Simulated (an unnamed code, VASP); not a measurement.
# Cross-check of GaS (GaS monolayer) between VASP and the unnamed code, part 2 of 3

One calculation is typed for both programs; each brings its own data sets and cutoff. How far apart do they land?

VASP 6.6.1 and the unnamed code.

So far: The structure; VASP: band structure, PBE with D3(BJ).

**3. The unnamed code: band structure, PBE with D3(BJ)**

Level of this step: the unnamed code beside VASP: Kohn-Sham DFT, plane waves, PBE with D3(BJ) (unnamed code).

The unnamed code runs on its default PAW (the set named soft_2) files.

The same cell, functional, mesh and smearing now go to the unnamed code, which takes its cutoff from its data sets.

Contents of input.yaml:

```yaml
crystal:
  lattice:
    - [3.6031627754, 0.0, 0.0]
    - [-1.8015813877, 3.1204304975, 0.0]
    - [0.0, 0.0, 22.0]
  atoms:
    - { symbol: Ga, position: [0.3333333333, 0.6666666667, 0.4442858712] }
    - { symbol: Ga, position: [0.3333333333, 0.6666666667, 0.5557141288] }
    - { symbol: S, position: [0.6666666667, 0.3333333333, 0.3942470002] }
    - { symbol: S, position: [0.6666666667, 0.3333333333, 0.6057529998] }
hamiltonian:
  xc: pbe
  pseudopotentials: { kind: paw }
  dispersion: d3bj
kpoints:
  mp_grid: { grid: [12, 12, 1] }
  band_path:
    path:
      - [0.0, 0.0, 0.0]
      - [0.03846, 0.0, 0.0]
      - [0.07692, 0.0, 0.0]
      - [0.15385, 0.0, 0.0]
      - [0.19231, 0.0, 0.0]
      - [0.26923, 0.0, 0.0]
      - [0.30769, 0.0, 0.0]
      - [0.34615, 0.0, 0.0]
      - [0.42308, 0.0, 0.0]
      - [0.46154, 0.0, 0.0]
      - [0.5, 0.0, 0.0]
      - [0.48718, 0.02564, 0.0]
      - [0.47436, 0.05128, 0.0]
      - [0.44872, 0.10256, 0.0]
      - [0.4359, 0.12821, 0.0]
      - [0.41026, 0.17949, 0.0]
      - [0.39744, 0.20513, 0.0]
      - [0.37179, 0.25641, 0.0]
      - [0.35897, 0.28205, 0.0]
      - [0.34615, 0.30769, 0.0]
      - [0.33333, 0.33333, 0.0]
      - [0.30769, 0.30769, 0.0]
      - [0.25641, 0.25641, 0.0]
      - [0.23077, 0.23077, 0.0]
      - [0.20513, 0.20513, 0.0]
      - [0.15385, 0.15385, 0.0]
      - [0.12821, 0.12821, 0.0]
      - [0.10256, 0.10256, 0.0]
      - [0.07692, 0.07692, 0.0]
      - [0.05128, 0.05128, 0.0]
      - [0.0, 0.0, 0.0]
    npoints: 1
scf:
  occupations: { method: gaussian, width: 0.03 }
  n_extra_bands: 8
efield:
  axis: 3
  dipole_correction: true
  ramp_width: 0.04
output:
  forces: true
  eigenvalues: true
  write_density: true
  write_potential: true
  elf: true
  volumetric_format: npy
```

Started as:

```sh
$ dft run input.yaml --threads 4 --pin off --max-ram 9216MiB --backend cpu --events-out ev --progress --plain --runs-dir out
```

Numbers of over 12 decimals in the logs are rounded to 6 here.

The log of the run:

```text
scf.n_extra_bands = 8 over 19 filled bands (N_el = 38.0): the run solves 27 bands
Engine: dft, aarch64-unknown-linux-gnu
Pseudopotentials: kind: paw
Pseudopotential: Ga, paw, valence charge 13, recommended cutoff 420 eV (normal), Ga.paw
Pseudopotential: S, paw, valence charge 6, recommended cutoff 420 eV (normal), S.paw
Functional definition: PBE
  parameter kappa = 0.804
  parameter beta = 0.066725
  exchange = pbe_x(kappa = kappa, mu = beta*pi^2/3)
  correlation = pbe_c(beta = beta)
Crystal: 4 atoms, lattice volume = 247.355 Å³
Basis set: ecut = 420 eV, 4777 PW (Γ), exchange–correlation on 50×50×300 points (8 copies of the dense FFT grid, shifted against one another)
Bands: 27, of which v1, the nominal top of the filled ones, is band 19 counted from 1 (18 counted from 0)
Symmetry: 6 space group operations
k-points: 19 of 144 (time reversal used)
Non-local potential: Ga, projectors of the file, l = 0: 2, l = 1: 2, l = 2: 3, l = 3: 1
Non-local potential: S, projectors of the file, l = 0: 2, l = 1: 2, l = 2: 2
PAW form: soft (Blöchl's): semilocal exchange-correlation on the pseudo side does not see the compensation charge
PAW one-centre angular grid: Ga, 590 points (default); XC on 64 Gauss nodes
PAW one-centre angular grid: S, 110 points (default); XC on 64 Gauss nodes
Initial density: superposition of atomic densities (neutral atoms: chi_scale 0, normalization atom), corrected by the library's trained network
Initial wavefunctions: pseudopotential atomic-orbital guess
Functional: x = pbe(κ = 0.804, μ = 0.219515), c = pbe(β = 0.066725)
SCF iter   1: F=—  HF=-9373.624981 eV  |F-HF|=—  |Δ(HF+E_count)|=         —  Δρ=1.03e-3  dr2=2.74e-3  ethr=1.77e-3  p=0.000 e·Å  D=3.98e-14 V/Å  ΔV_dip=-0.00 eV  dr2_dipole=7.47e-8  V_vac-E_F(+/−)=5.14/5.14 eV  ⟨swp⟩=7.5  Hψ=2736  notcnv=0  defer=2
efield: sawtooth ramp at fractional position 0.9800 (placed from the atoms, in the widest stretch of the axis that holds none; the zero of the levels goes with the place), width 0.0400; the density the first Hamiltonian is built on has a dipole p = 0.000 e·Å; the dipole correction subtracts the counter field D = 3.98e-14 V/Å, which shifts the + side's vacuum level by -0.00 eV against the − side's; the planar-averaged density in the ramp window peaks in size at 1.4e-5 e/Å³
preconditioner: auto → none  [insulator: Δε(μ)=2.536 eV  Ē_g=15.491 eV  σ=0.030 eV  W_gap=1.00  n_scr=12 (ndim 8)  ℏωp=14.6 eV  f_vac=0.634  D(μ)=0.00/eV (n_scr^D=0)  ε∞_Penn≈1.9]
SCF iter   2: F=—  HF=-9373.622888 eV  |F-HF|=—  |Δ(HF+E_count)|=   2.09e-3  Δρ=4.55e-4  dr2=7.34e-4  ethr=7.22e-6  p=-0.000 e·Å  D=-1.65e-4 V/Å  ΔV_dip=0.00 eV  dr2_dipole=1.10e-6  V_vac-E_F(+/−)=5.08/5.07 eV  ⟨swp⟩=2.1  Hψ=1120  notcnv=0  defer=45
SCF iter   3: F=—  HF=-9373.623203 eV  |F-HF|=—  |Δ(HF+E_count)|=   3.16e-4  Δρ=2.79e-4  dr2=7.04e-4  ethr=1.93e-6  p=0.001 e·Å  D=4.52e-4 V/Å  ΔV_dip=-0.01 eV  dr2_dipole=9.45e-6  V_vac-E_F(+/−)=5.06/5.07 eV  ⟨swp⟩=2.2  Hψ=879  notcnv=0  defer=45
SCF iter   4: F=—  HF=-9373.623218 eV  |F-HF|=—  |Δ(HF+E_count)|=   1.45e-5  Δρ=1.13e-4  dr2=1.00e-4  ethr=1.85e-6  p=-0.001 e·Å  D=-6.27e-4 V/Å  ΔV_dip=0.01 eV  dr2_dipole=1.82e-5  V_vac-E_F(+/−)=5.04/5.02 eV  ⟨swp⟩=2.2  Hψ=586  notcnv=0  defer=45
SCF iter   5: F=—  HF=-9373.623257 eV  |F-HF|=—  |Δ(HF+E_count)|=   3.97e-5  Δρ=7.49e-5  dr2=9.40e-5  ethr=2.63e-7  p=0.001 e·Å  D=8.24e-4 V/Å  ΔV_dip=-0.02 eV  dr2_dipole=3.13e-5  V_vac-E_F(+/−)=5.01/5.03 eV  ⟨swp⟩=2.0  Hψ=570  notcnv=0  defer=45
SCF iter   6: F=—  HF=-9373.623349 eV  |F-HF|=—  |Δ(HF+E_count)|=   9.13e-5  Δρ=3.41e-5  dr2=3.49e-6  ethr=2.47e-7  p=0.000 e·Å  D=1.11e-4 V/Å  ΔV_dip=-0.00 eV  dr2_dipole=5.73e-7  V_vac-E_F(+/−)=5.02/5.02 eV  ⟨swp⟩=1.4  Hψ=481  notcnv=0  defer=45
SCF iter   7: F=—  HF=-9373.623355 eV  |F-HF|=—  |Δ(HF+E_count)|=   5.98e-6  Δρ=1.05e-5  dr2=1.69e-7  ethr=9.19e-9  p=0.000 e·Å  D=1.48e-5 V/Å  ΔV_dip=-0.00 eV  dr2_dipole=1.43e-8  V_vac-E_F(+/−)=5.02/5.02 eV  ⟨swp⟩=2.0  Hψ=620  notcnv=0  defer=45
iter 8 met the thresholds in force, and the SCF goes on: an eigenvalue changes by 10.48 meV, over its tolerance of 10.00 meV (output.eigenvalues, Limitations)
SCF iter   8: F=-9373.623355 eV  HF=-9373.623355 eV  |F-HF|=2.86e-8  |Δ(HF+E_count)|=   6.00e-7  Δρ=3.07e-6  dr2=1.14e-8  ethr=2.63e-10  p=0.000 e·Å  D=1.31e-6 V/Å  ΔV_dip=-0.00 eV  dr2_dipole=1.50e-10  V_vac-E_F(+/−)=5.02/5.02 eV  ⟨swp⟩=17.2  Hψ=4380  notcnv=0
SCF iter   9: F=-9373.623355 eV  HF=-9373.623355 eV  |F-HF|=1.07e-10  |Δ(HF+E_count)|=   3.18e-8  Δρ=5.10e-7  dr2=7.80e-10  ethr=3.00e-11  p=-0.000 e·Å  D=-3.80e-8 V/Å  ΔV_dip=0.00 eV  dr2_dipole=9.70e-13  V_vac-E_F(+/−)=5.02/5.02 eV  ⟨swp⟩=9.1  Hψ=3356  notcnv=0
SCF 1 converged in 9 iterations: F = -9373.623355 eV  dr2 = 7.80e-10
  greatest PAW one-centre occupation: 0.995 electrons in one spin orbital (limit 2), on the Ga atom at site 0 (counted from 0), in its partial waves of l = 2
NSCF: frozen V_eff on 31 k-points
efield: sawtooth ramp at fractional position 0.9800 (kept from the solve that this one continues, or follows in the run), width 0.0400; the density the first Hamiltonian is built on has a dipole p = -0.000 e·Å; the dipole correction subtracts the counter field D = -3.80e-8 V/Å, which shifts the + side's vacuum level by +0.00 eV against the − side's; the planar-averaged density in the ramp window peaks in size at 7.8e-6 e/Å³
WARN: The output density's exchange-correlation potential varies sharply where the density is thin. Do not read a vacuum level from v_tot or v_xc, or from such a field of the output density. On a cell that repeats whose density bears no net charge and no dipole along the vacuum's axis use v_es (v_loc + v_h of the components); under efield.dipole_correction with no amplitude use v_es + v_field, which holds any externa [...]
SCF converged after 9 iterations
an eigenvalue changed by more than its tolerance at an iteration that met the thresholds in force, so the SCF went on 1 time: the last check found none over its tolerance
Free energy (F): -9373.623355 eV
Harris-Foulkes:  -9373.623355 eV  (|F-HF|=1.07e-10)
Internal energy: -9373.623355 eV  (E = F + TS)
E sigma→0 (E₀):  -9373.623355 eV
Fermi energy:    -0.871263 eV
Dipole field:    D = -0.000001 V/Å  (p = -0.000002 e·Å, saw-weighted, corrected)
Work function:   Φ+ = 5.0209 eV   Φ− = 5.0209 eV
Levels:          The Fermi level and band energies are counted from a zero that moves with the ramp; work functions are not
--- Per-component energies (eV) ---
  E_band       = -451.201529
  E_kinetic    = 443.155851
  E_local      = -27010.295893  (includes V_loc(G=0)·N_el)
  E_nonlocal   = 907.602299
  E_hartree    = 13165.897556
  E_xc         = -331.231090
  E_vxc        = -289.256557  (∫ρ·V_xc dr)
  E_paw        = -5179.372396  (= ΣΔE_a)
  E_vpaw       = -834.203850  (= ΣTr[D̂ρ^β])
  E_aug_tail   = -0.000218  (compensation charges beyond the density's cutoff)
  E_efield     = 0.000000  (sawtooth field / dipole correction)
  E_vefield    = 0.000000  (∫n·V_field dr)
  E_ewald      = 8631.453929
  E_disp       = -0.833393  (pairwise vdW)
  E_smearing   = -0.000000  (= −TS)
  E_closure    = 0.000000  (closes the sum)
  Σ components = -9373.623355   (vs F -9373.623355, Δ=0.00e0)
--- Forces (eV/Å), atoms counted from 1 ---
  atom   1  Ga     0.00000000    -0.00000000    -0.10861438
  atom   2  Ga     0.00000000    -0.00000000     0.10861295
  atom   3  S      0.00000000     0.00000000     0.12014878
  atom   4  S      0.00000000     0.00000000    -0.12014908
  max |Σ_I F_I| component: 1.73e-6 eV/Å
--- Band table (eV; the first three rows and the last of 19) ---
  k-point 0: bands = [... 15 lower, -2.9305, -2.8347, -2.8347, -2.2481, 0.4224, 1.5147, 3.2418, 3.2418, ... 4 higher]
  k-point 1: bands = [... 15 lower, -3.3094, -3.0409, -2.9324, -2.1807, 0.8165, 1.8927, 2.9013, 3.3710, ... 4 higher]
  k-point 2: bands = [... 15 lower, -4.1102, -3.3171, -3.1794, -2.1473, 1.3614, 1.7643, 3.1240, 3.6408, ... 4 higher]
  k-point 18: bands = [... 15 lower, -5.7975, -4.2896, -3.6643, -3.4914, 0.6050, 1.7059, 2.8181, 3.6546, ... 4 higher]
```

Wall time 7.1 s (4 threads of Arm Neoverse V1, shared host); peak memory 0.54 GiB; 27 s of CPU time.

In the SCF lines HF is the Harris–Foulkes energy and dr2 the Hartree energy of the density residual, in eV; the loop may stop once dr2 is under the threshold and the program's other checks hold. Hψ counts applications of the Hamiltonian.

**4. Comparison**

Known differences besides the PAW data sets themselves: the data sets hold 38 valence electrons in the unnamed code (default PAW (the set named soft_2) files) and 18 in VASP; the cutoff is 420 eV in the unnamed code and 350 eV in VASP (PREC = Normal); VASP leaves aspherical gradient terms in its spheres out (LASPH is not set), the unnamed code keeps them. Total energies have different zeros and are not compared.

Both answers:

```tsv
quantity	unnamed code	VASP	difference
gap over the path points (eV)	2.544	2.541	+0.002
```

Levels at points of the path, from each program's valence-band top (eV; 4 filled, then empty):

```tsv
k (reciprocal lattice)	unnamed code	VASP
0.000 0.000 0.000	-0.79 -0.69 -0.69 -0.10 2.56 3.66 5.38	-0.81 -0.72 -0.72 -0.11 2.60 3.68 5.42
0.038 0.000 0.000	-0.81 -0.81 -0.71 -0.08 2.66 3.75 5.29	-0.83 -0.83 -0.74 -0.09 2.70 3.77 5.32
0.077 0.000 0.000	-1.11 -0.88 -0.78 -0.04 2.91 3.99 5.08	-1.13 -0.90 -0.80 -0.05 2.94 4.01 5.11
0.154 0.000 0.000	-1.86 -1.13 -0.99 0.00 3.45 4.01 5.17	-1.89 -1.15 -1.02 0.00 3.48 4.03 5.19
0.192 0.000 0.000	-2.13 -1.28 -1.13 -0.02 3.58 3.69 5.45	-2.16 -1.29 -1.15 -0.02 3.61 3.71 5.47
0.269 0.000 0.000	-2.22 -1.58 -1.40 -0.16 3.09 3.47 5.50	-2.24 -1.60 -1.43 -0.15 3.10 3.51 5.52
0.308 0.000 0.000	-2.15 -1.72 -1.53 -0.30 2.88 3.32 5.32	-2.17 -1.73 -1.55 -0.30 2.88 3.35 5.34
0.346 0.000 0.000	-2.05 -1.84 -1.64 -0.50 2.73 3.15 5.12	-2.07 -1.85 -1.66 -0.50 2.73 3.19 5.14
0.423 0.000 0.000	-2.00 -1.87 -1.79 -0.95 2.58 2.88 4.78	-2.02 -1.88 -1.82 -0.94 2.58 2.91 4.80
0.462 0.000 0.000	-2.05 -1.83 -1.81 -1.12 2.55 2.80 4.69	-2.06 -1.86 -1.82 -1.12 2.55 2.83 4.71
```

At this near-relaxed geometry the largest component of a force difference is 133 meV/Å. Among the levels compared (up to four filled and three empty ones at each point), filled levels agree within 35 meV and empty ones within 44 meV.

**5. Further runs**

The difference is large enough to ask for its cause, so further runs change the set-up of one program at a time, as the table lists.

```tsv
run	r.m.s. force difference (meV/Å)
as above	67
The unnamed code's larger PAW set (cutoff 1300 eV)	67
norm-conserving potentials (cutoff 1088 eV)	68
```

Wall times of the further runs, in the table's order: the unnamed code 53 s and the unnamed code 25 s, on 4 threads of Arm Neoverse V1, shared host.

**6. VASP: band structure, PBE with D3(BJ), spin-orbit coupling**

Levels along a path test the potential and the projectors away from the mesh points.

Contents of INCAR:

```
SYSTEM = GaS
PREC = Normal
ENCUT = 350
EDIFF = 1E-06
NELM = 120
ISMEAR = 0
SIGMA = 0.03
LREAL = .FALSE.
ALGO = Fast
GGA = PE
IVDW = 12
LNONCOLLINEAR = .TRUE.
MAGMOM = 0 0 0 0 0 0 0 0 0 0 0 0
NBANDS = 30
GGA_COMPAT = .FALSE.
LASPH = .TRUE.
LSORBIT = .TRUE.
LWAVE = .FALSE.
LCHARG = .FALSE.
KPAR = 4
IDIPOL = 3
LDIPOL = .TRUE.
DIPOL = 0.5 0.5 0.5
```

Contents of POSCAR:

```
GaS
1.0
    3.6031627754      0.0000000000      0.0000000000
   -1.8015813877      3.1204304975      0.0000000000
    0.0000000000      0.0000000000     22.0000000000
Ga S
2 2
Direct
    0.3333333333      0.6666666667      0.4442858712
    0.3333333333      0.6666666667      0.5557141288
    0.6666666667      0.3333333333      0.3942470002
    0.6666666667      0.3333333333      0.6057529998
```

Contents of KPOINTS:

```
Automatic mesh
0
Gamma
12 12 1
0 0 0
```

Contents of KPOINTS_OPT:

```
Line mode
14
Line-mode
Reciprocal
  0.00000000   0.00000000   0.00000000 GAMMA
  0.50000000   0.00000000   0.00000000 M

  0.50000000   0.00000000   0.00000000 M
  0.33333333   0.33333333   0.00000000 K

  0.33333333   0.33333333   0.00000000 K
  0.00000000   0.00000000   0.00000000 GAMMA
```

Potentials, in the order of the species: Ga and S (PBE family, release 64).

Started as:

```sh
$ mpirun -np 4 vasp_ncl
```

The log of the run:

```text
[banner, memory and clock lines left out]
running    4 mpi-ranks, on    1 nodes
[...]
LDA part: xc-table for (Slater+PW92), standard interpolation
 POSCAR, INCAR and KPOINTS ok, starting setup
[...]
entering main loop
       N       E                     dE             d eps       ncg     rms          rms(c)
DAV:   1     0.109840475226E+03    0.10984E+03   -0.47136E+03  1884   0.634E+02
DAV:   2    -0.431193603475E+00   -0.11027E+03   -0.10543E+03  2678   0.148E+02
DAV:   3    -0.166472978338E+02   -0.16216E+02   -0.16036E+02  2400   0.617E+01
DAV:   4    -0.172021966413E+02   -0.55490E+00   -0.55309E+00  2444   0.139E+01
[...]
RMM:  18    -0.166879933532E+02   -0.10472E-05   -0.46505E-07  1761   0.327E-03    0.527E-04
RMM:  19    -0.166879991588E+02   -0.58055E-05   -0.50017E-07  1895   0.250E-03    0.672E-04
RMM:  20    -0.166879999862E+02   -0.82750E-06   -0.16508E-07  1604   0.146E-03
   1 F= -.17521306E+02 E0= -.17521306E+02  d E =-.384179E-16  mag=     0.0000    -0.0000     0.0000
 Start KPOINTS_OPT (optional k-point list driver)
k-point batch [1-31\42]
       N       E                     dE             ncg
DAV:   1    -0.847149504045E+03   -0.12481E+05     1860
DAV:   2    -0.421576765983E+04   -0.33686E+04     2740
DAV:   3    -0.469029819886E+04   -0.47453E+03     2300
DAV:   4    -0.470673308303E+04   -0.16435E+02     2432
[...]
DAV:   8    -0.470721046421E+04   -0.39039E-04     2378
DAV:   9    -0.470721046543E+04   -0.12218E-05     1694
DAV:  10    -0.470721046558E+04   -0.15216E-06     1618
k-point batch [32-42\42]
       N       E                     dE             ncg
DAV:   1     0.978312171338E+04   -0.23168E+04      676
DAV:   2     0.867864718107E+04   -0.11045E+04      966
DAV:   3     0.850239356313E+04   -0.17625E+03      856
DAV:   4     0.849633362661E+04   -0.60599E+01      936
DAV:   5     0.849616061709E+04   -0.17301E+00      904
DAV:   6     0.849615352584E+04   -0.70913E-02      992
DAV:   7     0.849615332394E+04   -0.20190E-03      904
DAV:   8     0.849615331226E+04   -0.11676E-04      896
DAV:   9     0.849615331175E+04   -0.51013E-06      704
```

Parts of OUTCAR (step 6):

```text
 Edisp (eV)   -0.83331

  Total      -0.00985    -0.00985     0.04399     0.00000     0.00000     0.00000
  in kB      -0.06378    -0.06378     0.28494     0.00000     0.00000     0.00000
  external pressure =        0.05 kB  Pullay stress =        0.00 kB

 POSITION                                       TOTAL-FORCE (eV/Angst)
 -----------------------------------------------------------------------------------
     -0.00000      2.08029      9.77429         0.000000      0.000000     -0.001384
     -0.00000      2.08029     12.22571         0.000000      0.000000      0.001384
      1.80158      1.04014      8.67343        -0.000000     -0.000000     -0.012420
      1.80158      1.04014     13.32657        -0.000000     -0.000000      0.012420
 -----------------------------------------------------------------------------------
    total drift:                                0.000011     -0.000007      0.000000

  FREE ENERGIE OF THE ION-ELECTRON SYSTEM (eV)
  ---------------------------------------------------
  free  energy   TOTEN  =       -17.5213058631 eV

  energy  without entropy=      -17.5213058631  energy(sigma->0) =      -17.52130586

[... 1 part as in an earlier step ...]

[... 2 further parts left out ...]
[key lines of the parts left out:]
E-fermi :  -3.2341
```

**7. The unnamed code: band structure, PBE with D3(BJ), spin-orbit coupling**

The same cell, functional, mesh and smearing now go to the unnamed code, which takes its cutoff from its data sets.

input.yaml: that of step 3 with these lines changed.

```diff
@@ -12,4 +12,7 @@
   xc: pbe
-  pseudopotentials: { kind: paw }
+  pseudopotentials: { kind: paw_fr }
   dispersion: d3bj
+magnetization:
+  noncollinear: true
+  spin_orbit: true
 kpoints:
@@ -52,3 +55,3 @@
   occupations: { method: gaussian, width: 0.03 }
-  n_extra_bands: 8
+  n_extra_bands: 16
 efield:
```

Started as:

```sh
$ dft run input.yaml --threads 4 --pin off --max-ram 9216MiB --backend cpu --events-out ev --progress --plain --runs-dir out
```

The log of the run:

```text
[...]
non-collinear run that drives no moment, with spin-orbit: no starting moment large enough to seed its density (crystal.atoms[].spin), no starting occupations that ask for one, no magnetisation constraint and no magnetic field, so the semilocal B_xc is pinned to zero
Crystal: 4 atoms, lattice volume = 247.355 Å³
[...]
k-point 1: bands = [... 34 lower, -2.9313, -2.9313, -2.1788, -2.1788, 0.8168, 0.8168, 1.8909, 1.8909, ... 12 higher]
  k-point 2: bands = [... 34 lower, -3.1801, -3.1801, -2.1463, -2.1463, 1.3616, 1.3616, 1.7626, 1.7626, ... 12 higher]
  k-point 18: bands = [... 34 lower, -3.6718, -3.6574, -3.5017, -3.4816, 0.5953, 0.6156, 1.6926, 1.7199, ... 12 higher]
[key lines of the parts left out:]
SCF converged after 10 iterations
Magnetization: |M| = 0.0000 μB,  M = (+0.0000, +0.0000, +0.0000) μB
Free energy (F): -9373.795134 eV
Fermi energy:    -0.870170 eV
Dipole field:    D = 0.000019 V/Å  (p = 0.000026 e·Å, saw-weighted, corrected)
Work function:   Φ+ = 5.0194 eV   Φ− = 5.0198 eV
```

Elapsed: 53 s, on 4 threads; peak memory 1.5 GiB; 3.5 min of CPU time.

(Part 2 of 3 ends here.)

[Lines on the potential files, build, host, timing and source positions are cut from VASP's logs without a mark.]

[Logs are printed without paths, hosts, clocks, repeated set-up lines and the standing remarks that a program may print on its own settings, such as how far it seeks lower states.]

[Hosts, paths, dates, database ids (printed as entryN), source tags and the programs' standing remarks are cut or masked in the printed files.]
